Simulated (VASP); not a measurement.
```
CELL_PARAMETERS angstrom
      1.77011    -3.06592     0.00000
      1.77011     3.06592     0.00000
      0.00000     0.00000     6.55938
ATOMIC_POSITIONS crystal
  Ti 0.00000 0.00000 0.00000
  Se 0.33333 0.66667 0.23619
  Se 0.68785 0.35452 0.76381
```

These are PBE GGA, VASP's PBE PAW potentials (set 64) (plane waves; VASP) values and carry that method's errors. Run with 480 eV cut-off, 10×10×4 Γ-centred mesh, first-order Methfessel-Paxton smearing of 0.10 eV, potentials Ti_sv Se.

Without a dispersion term in the relaxation, distances and binding between the weakly bound layers, chains or molecules are unreliable, and so is what depends on them.

Question: Which forces act on the atoms, in eV/Å?

Answer: 
```tsv
atom	Fx	Fy	Fz
Ti1	0.095	0.013	0.035
Se2	0.144	0.003	-0.019
Se3	-0.240	-0.016	-0.016
```

Question: Give the stress tensor in GPa (positive for a compressed cell).

Answer: 
```
0.21  0.37  1.31
0.37  0.21  0.07
1.31  0.07  0.13
```
The pressure is its mean diagonal, 0.18 GPa.

The compound is TiSe2 in the 1T layered structure. This cell was strained or had an atom moved on purpose.
